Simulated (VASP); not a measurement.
Method: optB86b-vdW, VASP's PBE PAW potentials (set 64) (plane waves; VASP 6.6.1).

Input for VASP

### KPOINTS
```
Automatic mesh
0
Gamma
11 11 8
0 0 0
```

### INCAR
```
SYSTEM = AlB2
PREC = Accurate; ENCUT = 520; LREAL = .FALSE.
LASPH = .TRUE.
EDIFF = 1E-6; NELM = 100; ALGO = Normal
ISMEAR = 1; SIGMA = 0.1
GGA = MK; LUSE_VDW = .TRUE.; AGGAC = 0.0
PARAM1 = 0.1234; PARAM2 = 1.0
IBRION = 2; NSW = 60; ISIF = 3
EDIFFG = -0.02
LWAVE = .FALSE.; LCHARG = .FALSE.
```

**POSCAR**
```
AlB2
1.0
  1.4970540774  -2.5929732658   0.0000000000
  1.4970540774   2.5929732658   0.0000000000
  0.0000000000   0.0000000000   3.2763819322
Al B
1 2
direct
  0.0000000000   0.0000000000   0.0000000000
  0.3333330000   0.6666670000   0.5000000000
  0.6666670000   0.3333330000   0.5000000000
```

POTCAR, in this order: Al B (PBE.64 set). Program: vasp_std.

**Question.** What will the output report for the number of irreducible k-points (NKPTS), largest plane-wave count, number of space-group operations, FFT grid (NGX, NGY, NGZ)?

**Answer.** 
number of irreducible k-points (NKPTS): 80
largest plane-wave count: 708
number of space-group operations: 24
FFT grid (NGX, NGY, NGZ): 24 × 24 × 24

The compound is AlB2 in the AlB2 type structure. This run relaxes it. Symmetry was kept, so distortions that lower it aren't found. The start is the result of an earlier pass. The electron count is odd and the run is not spin-polarised, which forces a metal.
